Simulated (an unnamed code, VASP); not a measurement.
# SrHfO3: VASP beside the unnamed code

One calculation is typed for both programs; each brings its own data sets. How far apart do they land? The structure shown is the end of the unnamed-code relaxation below.

Calculated with the unnamed code; plane waves, with VASP 6.6.1 beside it; PBEsol.

## 1. The structure

It takes space group P4/mmm (No. 123, tetragonal). Conventional cell: a = 4.230 Å, b = 4.230 Å, c = 4.061 Å, α = 90.00°, β = 90.00°, γ = 90.00°. Nearest to Hf lie 6 O at 2.03 to 2.11 Å. Nearest to Sr lie 12 O at 2.93 to 2.99 Å. Nearest to O lie 2 Hf at 2.03 Å and 4 Sr at 2.99 Å. Nearest to O lie 2 Hf at 2.11 Å and 4 Sr at 2.93 Å. Farther neighbours and most contacts between anions are not listed.

## 2. The unnamed code: relaxation, PBEsol

The unnamed code runs on its PAW soft_1 files.

This run makes the geometry at which the two programs are then compared.

Input file input.yaml:

```yaml
crystal:
  lattice:
    - [4.22962908, 0.0, 0.0]
    - [0.0, 4.22962908, 0.0]
    - [0.0, 0.0, 4.032520152]
  atoms:
    - { symbol: Hf, position: [0.5, 0.5, 0.5] }
    - { symbol: Sr, position: [0.0, 0.0, 0.0] }
    - { symbol: O, position: [0.5, 0.5, 0.0] }
    - { symbol: O, position: [0.5, 0.0, 0.5] }
    - { symbol: O, position: [0.0, 0.5, 0.5] }
kpoints:
  mp_grid: { grid: [7, 7, 7] }
scf:
  occupations: { method: fermi_dirac, width: 0.02 }
hamiltonian:
  xc: pbesol
  pseudopotentials: { kind: paw, paw: { folder: soft_1 }, xc_functional: pbe }
basis:
  ecutwfc: 600
output:
  forces: true
  stress: true
relax:
  f_tol: 0.005
  max_steps: 70
  cell: { stress_tol: 0.02, p_target: 0, fix: [a, b, alpha, beta, gamma] }
```

On the command line:

```console
$ dft run input.yaml --threads 4 --pin off --max-ram 10240MiB --backend cpu --events-out ev --progress --plain --runs-dir out
```

Numbers of over 12 decimals in the logs are rounded to 6 here.

The log of the run:

```text
Engine: dft, aarch64-unknown-linux-gnu
Pseudopotentials: kind: paw
Pseudopotential: Hf, paw, valence charge 26, recommended cutoff 420 eV (normal), soft_1/Hf.paw
Pseudopotential: Sr, paw, valence charge 10, recommended cutoff 420 eV (normal), soft_1/Sr.paw
Pseudopotential: O, paw, valence charge 6, recommended cutoff 420 eV (normal), soft_1/O.paw
Functional definition: PBEsol
  exchange = pbesol_x
  correlation = pbesol_c
Crystal: 5 atoms, lattice volume = 72.141 Å³
Basis set: ecut = 600 eV, 2413 PW (Γ), exchange–correlation on 72×72×72 points (8 copies of the dense FFT grid, shifted against one another)
Bands: 33, of which v1, the nominal top of the filled ones, is band 27 counted from 1 (26 counted from 0)
Symmetry: 16 space group operations
Space group: P4/mmm (ITA 123), of the structure as read, at distance tolerance 4.2e-5 Å
k-points: 40 of 343
Non-local potential: Hf, projectors of the file, l = 0: 3, l = 1: 2, l = 2: 2, l = 3: 3
Non-local potential: Sr, projectors of the file, l = 0: 3, l = 1: 2, l = 2: 2
Non-local potential: O, projectors of the file, l = 0: 2, l = 1: 2, l = 2: 1
PAW form: soft (Blöchl's): semilocal exchange-correlation on the pseudo side does not see the compensation charge
PAW frozen core: Hf, regenerated for the run's functional, and the local potential with it (the file was generated under x = pbe(κ = 0.804, μ = 0.219515), c = pbe(β = 0.066725))
PAW frozen core: Sr, regenerated for the run's functional, and the local potential with it (the file was generated under x = pbe(κ = 0.804, μ = 0.219515), c = pbe(β = 0.066725))
PAW frozen core: O, regenerated for the run's functional, and the local potential with it (the file was generated under x = pbe(κ = 0.804, μ = 0.219515), c = pbe(β = 0.066725))
PAW one-centre angular grid: Hf, 590 points (default); XC on 64 Gauss nodes
PAW one-centre angular grid: Sr, 110 points (default); XC on 64 Gauss nodes
PAW one-centre angular grid: O, 110 points (default); XC on 64 Gauss nodes
Initial density: superposition of atomic densities (chi_scale 0.1, normalization cell, long waves kept (reshape's long-wave potential 0.00 eV rms))
Initial wavefunctions: pseudopotential atomic-orbital guess
Functional: x = pbesol(κ = 0.804, μ = 0.123457), c = pbesol(β = 0.046)
SCF iter   1: F=—  HF=-20783.938391 eV  |F-HF|=—  |Δ(HF+E_count)|=         —  Δρ=9.33e-2  dr2=5.12e0  ethr=3.10e-3  ⟨swp⟩=8.4  Hψ=6246  notcnv=0
preconditioner: auto → Resta (q_TF=auto, 2.600 Å⁻¹)  ε∞=4.6  [insulator: Δε(μ)=2.034 eV  Ē_g=15.237 eV  σ=0.020 eV  W_gap=1.00  n_scr=18 (ndim 8)  ℏωp=29.0 eV  f_vac=0.000  D(μ)=0.00/eV (n_scr^D=0)  ε∞_Penn≈4.6]
SCF iter   2: F=—  HF=-20782.828813 eV  |F-HF|=—  |Δ(HF+E_count)|=    1.11e0  Δρ=3.44e-2  dr2=7.50e-1  ethr=3.10e-3  ⟨swp⟩=3.0  Hψ=3023  notcnv=0  defer=71
SCF iter   3: F=—  HF=-20782.661358 eV  |F-HF|=—  |Δ(HF+E_count)|=   1.67e-1  Δρ=1.89e-2  dr2=2.23e-1  ethr=1.39e-3  ⟨swp⟩=2.1  Hψ=2102  notcnv=0  defer=71
SCF iter   4: F=—  HF=-20782.642072 eV  |F-HF|=—  |Δ(HF+E_count)|=   1.93e-2  Δρ=7.33e-3  dr2=2.37e-2  ethr=4.12e-4  ⟨swp⟩=2.5  Hψ=2525  notcnv=0  defer=71
SCF iter   5: F=—  HF=-20782.644527 eV  |F-HF|=—  |Δ(HF+E_count)|=   2.46e-3  Δρ=2.71e-3  dr2=4.45e-3  ethr=4.38e-5  ⟨swp⟩=2.4  Hψ=2395  notcnv=0  defer=72
SCF iter   6: F=—  HF=-20782.646143 eV  |F-HF|=—  |Δ(HF+E_count)|=   1.62e-3  Δρ=8.45e-4  dr2=5.31e-4  ethr=8.24e-6  ⟨swp⟩=2.0  Hψ=2496  notcnv=0  defer=72
SCF iter   7: F=—  HF=-20782.646330 eV  |F-HF|=—  |Δ(HF+E_count)|=   1.87e-4  Δρ=4.42e-4  dr2=1.21e-4  ethr=9.84e-7  ⟨swp⟩=2.0  Hψ=2126  notcnv=0  defer=72
SCF iter   8: F=—  HF=-20782.646362 eV  |F-HF|=—  |Δ(HF+E_count)|=   3.26e-5  Δρ=1.34e-4  dr2=1.04e-5  ethr=2.25e-7  ⟨swp⟩=2.1  Hψ=2052  notcnv=0  defer=72
SCF iter   9: F=—  HF=-20782.646368 eV  |F-HF|=—  |Δ(HF+E_count)|=   5.49e-6  Δρ=3.09e-5  dr2=8.01e-7  ethr=1.93e-8  ⟨swp⟩=2.1  Hψ=2185  notcnv=0  defer=71
SCF iter  10: F=-20782.646368 eV  HF=-20782.646368 eV  |F-HF|=6.62e-9  |Δ(HF+E_count)|=   4.44e-7  Δρ=6.93e-6  dr2=4.15e-8  ethr=1.85e-10  ⟨swp⟩=4.0  Hψ=6111  notcnv=0
SCF 1 converged in 10 iterations: F = -20782.646368 eV  dr2 = 4.15e-8
  greatest PAW one-centre occupation: 0.999 electrons in one spin orbital (limit 2), on the Hf atom at site 0 (counted from 0), in its partial waves of l = 0
relax step   1: F+E_penalty+E_count = -20782.64636810 eV  Δ(F+E_penalty+E_count) = +0.000e0 eV  max|allowed force component| = 7.447e-29 eV/Å  Δτ_max = 0.0000 Å  P = -5.771 GPa  Ω = 72.141 Å³  fix = [a, b, alpha, beta, gamma]  reactions: a -10.002, b -10.002 GPa  (10 SCF iters, dr2 threshold 1.00e-7 eV, accepted)
[...]
relax step   2: F+E_penalty+E_count = -20782.65047980 eV  Δ(F+E_penalty+E_count) = -4.112e-3 eV  max|allowed force component| = 1.404e-29 eV/Å  Δτ_max = 0.0000 Å  P = -6.903 GPa  Ω = 72.631 Å³  energy of the carried Pulay correction = -4.344e-5 eV  fix = [a, b, alpha, beta, gamma]  reactions: a -10.383, b -10.383 GPa  (6 SCF iters, dr2 threshold 5.00e-7 eV, accepted)
[...]
relax step   3: F+E_penalty+E_count = -20782.65048082 eV  Δ(F+E_penalty+E_count) = -1.025e-6 eV  max|allowed force component| = 7.762e-29 eV/Å  Δτ_max = 0.0000 Å  P = -6.926 GPa  Ω = 72.642 Å³  energy of the carried Pulay correction = -4.436e-5 eV  fix = [a, b, alpha, beta, gamma]  reactions: a -10.390, b -10.390 GPa  (4 SCF iters, dr2 threshold 7.87e-9 eV, accepted)
[...]
relax step   4: F+E_penalty+E_count = -20782.65052408 eV  Δ(F+E_penalty+E_count) = -4.326e-5 eV  max|allowed force component| = 5.980e-29 eV/Å  Δτ_max = 0.0000 Å  P = -6.926 GPa  Ω = 72.642 Å³  fix = [a, b, alpha, beta, gamma]  reactions: a -10.390, b -10.390 GPa  stress off target by 1.86e-3 GPa on what of the cell is left free  SCF on the basis re-selected at this cell (its energy is not comparable with the rows above)  (7 SCF iters)
basis re-selected at this cell: Δ(F+E_penalty+E_count) = -4.326e-5 eV, ΔP = +0.000 GPa vs the last step (what re-selecting the basis moved, of the pressure what is left beyond the Pulay correction that the steps carried, after the strain that the cell walked since its last selection, with what the two solves' SCF thresholds leave and, on support functions, any second-order correction that the steps lacked; it is no m [...]
SCF converged after 7 iterations
Free energy (F): -20782.650524 eV
Harris-Foulkes:  -20782.650524 eV  (|F-HF|=0.00e0)
Internal energy: -20782.650524 eV  (E = F + TS)
E sigma→0 (E₀):  -20782.650524 eV
Fermi energy:    11.446375 eV
--- Per-component energies (eV) ---
  E_band       = -193.801091
  E_kinetic    = 1138.956413
  E_local      = -9662.290850  (includes V_loc(G=0)·N_el)
  E_nonlocal   = 463.812442
  E_hartree    = 4394.580523
  E_xc         = -650.116396
  E_vxc        = -681.734835  (∫ρ·V_xc dr)
  E_paw        = -10690.724029  (= ΣΔE_a)
  E_vpaw       = -241.705931  (= ΣTr[D̂ρ^β])
  E_aug_tail   = 0.000600  (compensation charges beyond the density's cutoff)
  E_ewald      = -5778.360495
  E_core_change = 1.491268  (= ΣΔE_core)
  E_smearing   = -0.000000  (= −TS)
  E_closure    = -0.000000  (closes the sum)
  Σ components = -20782.650524   (vs F -20782.650524, Δ=0.00e0)
--- Forces (eV/Å), atoms counted from 1 ---
  atom   1  Hf     0.00000000    -0.00000000     0.00000000
  atom   2  Sr    -0.00000000    -0.00000000     0.00000000
  atom   3  O      0.00000000    -0.00000000     0.00000000
  atom   4  O      0.00000000     0.00000000     0.00000000
  atom   5  O      0.00000000     0.00000000     0.00000000
  max |Σ_I F_I| component: 1.43e-28 eV/Å
--- Stress (GPa, compression-positive) ---
      -10.390311       0.000000       0.000000
        0.000000     -10.390311       0.000000
        0.000000       0.000000       0.001861
  P = ⅓ Tr σ = -6.9263 GPa (-69.263 kbar)
--- Relaxed structure (3 steps of the walk, 3 accepted, 1 SCFs on fresh bases) ---
  F+E_penalty+E_count = -20782.65052408 eV   max|allowed force component| = 5.980e-29 eV/Å   (the final SCF, on the basis selected at the relaxed cell)
  cell:  # Å, volume = 72.6419 Å³
    - [4.22962908, 0.0, 0.0]
    - [0.0, 4.22962908, 0.0]
    - [0.0, 0.0, 4.060530]
  atoms:
    - { symbol: Hf, position: [0.5, 0.5, 0.5] }
    - { symbol: Sr, position: [0, 0, 0.0] }
    - { symbol: O, position: [0.5, 0.5, 0.0] }
    - { symbol: O, position: [0.5, 0, 0.5] }
    - { symbol: O, position: [0, 0.5, 0.5] }
```

Together with a second run for the bands (not shown), it took 33 s on 4 threads of Arm Neoverse N1, shared host.

Reading the cycles: dr2 is the Hartree energy of the density residual (eV), the measure of convergence; HF is the Harris–Foulkes estimate of the energy, which meets the free energy F at convergence.

## 3. VASP: single point, PBEsol

The same cell, functional, mesh and smearing now go to VASP, with its own data sets.

Lines of VASP's logs that name or quote its potential files are left out.

Input file INCAR:

```
SYSTEM = SrHfO3
ALGO     = Normal         ! electronic algorithm
EDIFF    = 1E-6           ! SCF threshold, eV
ENCUT    = 520            ! plane-wave cutoff, eV
GGA      = PS             ! functional
ISIF     = 2              ! what is computed and relaxed
ISMEAR   = -1             ! smearing method
LASPH    = .TRUE.         ! aspherical terms in the spheres
LCHARG   = .TRUE.         ! write CHGCAR
LELF     = .TRUE.         ! ELF
LREAL    = .FALSE.        ! projectors in reciprocal space
LVHAR    = .TRUE.       
LWAVE    = .FALSE.        ! write WAVECAR
NBANDS   = 27             ! bands
NELM     = 80             ! most SCF steps
PREC     = Accurate       ! precision mode
SIGMA    = 0.02           ! smearing width, eV
```

Input file POSCAR:

```
SrHfO3
1.0
    4.2296290800      0.0000000000      0.0000000000
    0.0000000000      4.2296290800      0.0000000000
    0.0000000000      0.0000000000      4.0605297475
Hf Sr O
1 1 3
Direct
    0.5000000000      0.5000000000      0.5000000000
    0.0000000000      0.0000000000      0.0000000000
    0.5000000000      0.5000000000      0.0000000000
    0.5000000000      0.0000000000      0.5000000000
    0.0000000000      0.5000000000      0.5000000000
```

Input file KPOINTS:

```
k-points
0
G
  7 7 7
  0 0 0
```

Potentials, in the order of the species: Hf_pv, Sr_sv and O (PBE family, release 64).

On the command line:

```console
$ mpirun -np 1 vasp_std > vasp.out
```

The log of the run:

```text
[banner, memory and clock lines left out]
POSCAR found type information on POSCAR HfSrO
 POSCAR found :  3 types and       5 ions
|                                                                             |
|                                                                             |
|     You enforced a specific xc type in the INCAR file but a different       |
|     [... a line on the potential file left out ...]
|     I HOPE YOU KNOW WHAT YOU ARE DOING!                                     |
|                                                                             |

 LDA part: xc-table for (Slater+PW92), standard interpolation
 POSCAR, INCAR and KPOINTS ok, starting setup
 FFT: planning ... GRIDC
 FFT: planning ... GRID_SOFT
 FFT: planning ... GRID
 WAVECAR not read
 entering main loop
N       E                     dE             d eps       ncg     rms          rms(c)
DAV:   1     0.205980610198E+03    0.20598E+03   -0.21363E+04  2160   0.139E+03
DAV:   2    -0.392437279363E+02   -0.24522E+03   -0.23820E+03  2642   0.317E+02
DAV:   3    -0.508522171796E+02   -0.11608E+02   -0.11549E+02  2788   0.644E+01
DAV:   4    -0.512135896324E+02   -0.36137E+00   -0.36096E+00  3394   0.894E+00
DAV:   5    -0.512165542104E+02   -0.29646E-02   -0.29645E-02  2724   0.807E-01    0.619E+01
DAV:   6    -0.452031662356E+02    0.60134E+01   -0.29712E+01  2470   0.287E+01    0.525E+01
DAV:   7    -0.450071507932E+02    0.19602E+00   -0.18247E+00  2733   0.831E+00    0.321E+01
DAV:   8    -0.449681903390E+02    0.38960E-01   -0.25709E-01  2630   0.413E+00    0.697E+00
DAV:   9    -0.449546283759E+02    0.13562E-01   -0.70155E-02  2814   0.172E+00    0.208E+00
DAV:  10    -0.449544190287E+02    0.20935E-03   -0.60516E-03  3093   0.447E-01    0.116E-01
DAV:  11    -0.449544383572E+02   -0.19329E-04   -0.26856E-04  2735   0.106E-01    0.159E-01
DAV:  12    -0.449544652786E+02   -0.26921E-04   -0.10628E-04  3142   0.747E-02    0.468E-02
DAV:  13    -0.449544627805E+02    0.24981E-05   -0.17914E-05  3063   0.268E-02    0.219E-02
DAV:  14    -0.449544624276E+02    0.35286E-06   -0.22098E-06  2442   0.109E-02
   1 F= -.44954462E+02 E0= -.44954462E+02  d E =-.177067E-10
```

(Continued in part 2 of 2.)

[Lines on the potential files, build, host, timing and source positions are cut from VASP's logs without a mark.]

[Logs are printed without paths, hosts, clocks, repeated set-up lines and the standing remarks that a program may print on its own settings, such as how far it seeks lower states.]

[Hosts, paths, dates, database ids (printed as entryN), source tags and the programs' standing remarks are cut or masked in the printed files.]

[VASP runs that did not converge can be left out without a line of their own.]
